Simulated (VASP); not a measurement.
# AlP: band edges against strain on one scale

AlP, interface, 32 atoms in the cell. PBE, strained superlattice; PAW potentials P, Al (PBE set).

Units of each material: 4; Strain of each half: 0.01.

## Input

INCAR.step1:
```
  PREC = Accurate
  ENCUT = 390
  EDIFF = 1E-7
  ISMEAR = 0
  SIGMA = 0.05
  ALGO = Normal
  LREAL = F
  LASPH = T
  NELM = 100
  LWAVE = F
  LCHARG = F
  IBRION = 2
  NSW = 30
  ISIF = 3
  EDIFFG = -0.005
  KPAR = 4
```

INCAR.step2:
```
  PREC = Accurate
  ENCUT = 320
  EDIFF = 1E-6
  ISMEAR = 0
  SIGMA = 0.05
  ALGO = Normal
  LREAL = F
  LASPH = T
  NELM = 100
  LWAVE = F
  LCHARG = F
  LVHAR = T
  KPAR = 4
```

INCAR.step4, as INCAR.step2 but for:
```
+ NCORE = 1
```

KPOINTS.step1:
```
k-points
0
Gamma
  7 7 7
```

KPOINTS.step2:
```
k-points
0
Gamma
  4 6 6
```

KPOINTS.step4:
```
k-points
0
Gamma
  4 6 1
```

POSCAR.step1:
```
AlP
1.0
    0.0000000000      2.7255000000      2.7255000000
    2.7255000000      0.0000000000      2.7255000000
    2.7255000000      2.7255000000      0.0000000000
P Al
1 1
Direct
    0.2500000000      0.2500000000      0.2500000000
    0.0000000000      0.0000000000      0.0000000000
```

POSCAR.step2:
```
AlP
1.0
    5.5057353282      0.0000000000      0.0000000000
    0.0000000000      3.8931427860      0.0000000000
    0.0000000000      0.0000000000      3.8542113581
P Al
2 2
Direct
    0.7500000000      0.5000000000      0.0000000000
    0.2500000000      0.0000000000      0.5000000000
    0.0000000000      0.0000000000      0.0000000000
    0.5000000000      0.5000000000      0.5000000000
```

POSCAR.step3:
```
AlP
1.0
    5.5057353282      0.0000000000      0.0000000000
    0.0000000000      3.8931427860      0.0000000000
    0.0000000000      0.0000000000      3.9320742139
P Al
2 2
Direct
    0.7500000000      0.5000000000      0.0000000000
    0.2500000000      0.0000000000      0.5000000000
    0.0000000000      0.0000000000      0.0000000000
    0.5000000000      0.5000000000      0.5000000000
```

POSCAR.step4:
```
AlP
1.0
    5.5057353282      0.0000000000      0.0000000000
    0.0000000000      3.8931427860      0.0000000000
    0.0000000000      0.0000000000     31.1451422880
P Al
16 16
Direct
    0.7500000000      0.5000000000      0.0000000000
    0.2500000000      0.0000000000      0.0618750000
    0.7500000000      0.5000000000      0.1237500000
    0.2500000000      0.0000000000      0.1856250000
    0.7500000000      0.5000000000      0.2475000000
    0.2500000000      0.0000000000      0.3093750000
    0.7500000000      0.5000000000      0.3712500000
    0.2500000000      0.0000000000      0.4331250000
    0.7500000000      0.5000000000      0.4950000000
    0.2500000000      0.0000000000      0.5581250000
    0.7500000000      0.5000000000      0.6212500000
    0.2500000000      0.0000000000      0.6843750000
    0.7500000000      0.5000000000      0.7475000000
    0.2500000000      0.0000000000      0.8106250000
    0.7500000000      0.5000000000      0.8737500000
    0.2500000000      0.0000000000      0.9368750000
    0.0000000000      0.0000000000      0.0000000000
    0.5000000000      0.5000000000      0.0618750000
    0.0000000000      0.0000000000      0.1237500000
    0.5000000000      0.5000000000      0.1856250000
    0.0000000000      0.0000000000      0.2475000000
    0.5000000000      0.5000000000      0.3093750000
    0.0000000000      0.0000000000      0.3712500000
    0.5000000000      0.5000000000      0.4331250000
    0.0000000000      0.0000000000      0.4950000000
    0.5000000000      0.5000000000      0.5581250000
    0.0000000000      0.0000000000      0.6212500000
    0.5000000000      0.5000000000      0.6843750000
    0.0000000000      0.0000000000      0.7475000000
    0.5000000000      0.5000000000      0.8106250000
    0.0000000000      0.0000000000      0.8737500000
    0.5000000000      0.5000000000      0.9368750000
```

Commands (each step's output is kept before the next begins):
```
cat potpaw_PBE.64/P/POTCAR potpaw_PBE.64/Al/POTCAR > POTCAR
cp INCAR.step1 INCAR
cp KPOINTS.step1 KPOINTS
cp POSCAR.step1 POSCAR
mpirun -np 4 vasp_std > vasp.out
rm WAVECAR CHG
cp INCAR.step2 INCAR
cp KPOINTS.step2 KPOINTS
cp POSCAR.step2 POSCAR
mpirun -np 4 vasp_std > vasp.out
rm WAVECAR CHG
cp POSCAR.step3 POSCAR
mpirun -np 4 vasp_std > vasp.out
rm WAVECAR CHG
cp INCAR.step4 INCAR
cp KPOINTS.step4 KPOINTS
cp POSCAR.step4 POSCAR
mpirun -np 4 vasp_std > vasp.out
```

## Result

- Valence top per relative strain along the stack (eV): 1.11
- Conduction bottom per relative strain (eV): 3.06
- Valence top by core potentials (eV): 1.12

Limits: the edges are the highest filled and the lowest empty level on the mesh run, without spin-orbit coupling; the atoms keep their relative places in the strained layers; where strain splits an edge, another branch can lead in the pressed half than in the stretched one.

VASP 6.6.1 took 90 s on 4 cores (AMD EPYC 7R13 (Zen 3)), a shared host.
